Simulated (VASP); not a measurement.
Level of theory: PBE GGA, VASP's PBE PAW potentials (set 64) (plane waves; VASP 6.6.1).

VASP ran on this input.

### INCAR
```
SYSTEM = CoPt
PREC = Accurate
ENCUT = 400
EDIFF = 1E-6
NELM = 100
ALGO = Normal
LREAL = .FALSE.
LASPH = .TRUE.
ISMEAR = 1
SIGMA = 0.1
GGA = PE
LMAXMIX = 6
ISPIN = 2
MAGMOM = 2.0 0.0
LORBIT = 10
LWAVE = .FALSE.
LCHARG = .FALSE.
ISIF = 2
```

### KPOINTS
```
Automatic mesh
0
Gamma
12 12 9
0 0 0
```

POSCAR:
```
CoPt
1
    2.6900000000     0.0000000000     0.0000000000
    0.0000000000     2.6900000000     0.0000000000
    0.0000000000     0.0000000000     3.7000000000
Co Pt
1 1
Direct
  0.0000000000   0.0000000000   0.0000000000
  0.5000000000   0.5000000000   0.5000000000
```

POTCAR, in this order: Co Pt (PBE.64 set). Program: vasp_std.

Unless said otherwise, spin-orbit coupling is left out, though it shifts the bands of the heavy elements here.

Q: What does the run give for the energy per atom (σ→0), cell moment, pressure, band gap (on the k-mesh)?

A: 
```json
{
 "energy per atom (σ→0)": "-6.654 eV/atom",
 "cell_moment": "2.27 μB",
 "band gap (on the k-mesh)": "none (metal, semimetal or under 0.01 eV)",
 "pressure": "1.45 GPa"
}
```

### OSZICAR
```
...
DAV:  10    -0.133080616479E+02    0.35832E-04   -0.14107E-02 10226   0.141E+00    0.444E-01
DAV:  11    -0.133075262307E+02    0.53542E-03   -0.18355E-03 10368   0.107E+00    0.221E-01
DAV:  12    -0.133072983785E+02    0.22785E-03   -0.25478E-04 10636   0.389E-01    0.746E-02
DAV:  13    -0.133073107161E+02   -0.12338E-04   -0.41112E-05 10432   0.901E-02    0.371E-02
DAV:  14    -0.133073005047E+02    0.10211E-04   -0.64688E-06  8084   0.519E-02    0.211E-02
DAV:  15    -0.133073012723E+02   -0.76765E-06   -0.15147E-05  7028   0.352E-02    0.890E-03
DAV:  16    -0.133073009024E+02    0.36999E-06   -0.83296E-07  4306   0.173E-02
   1 F= -.13307301E+02 E0= -.13307023E+02  d E =-.835059E-03  mag=     2.2675
```

The compound is CoPt in the L1_0 structure. The cell was not relaxed at this level.
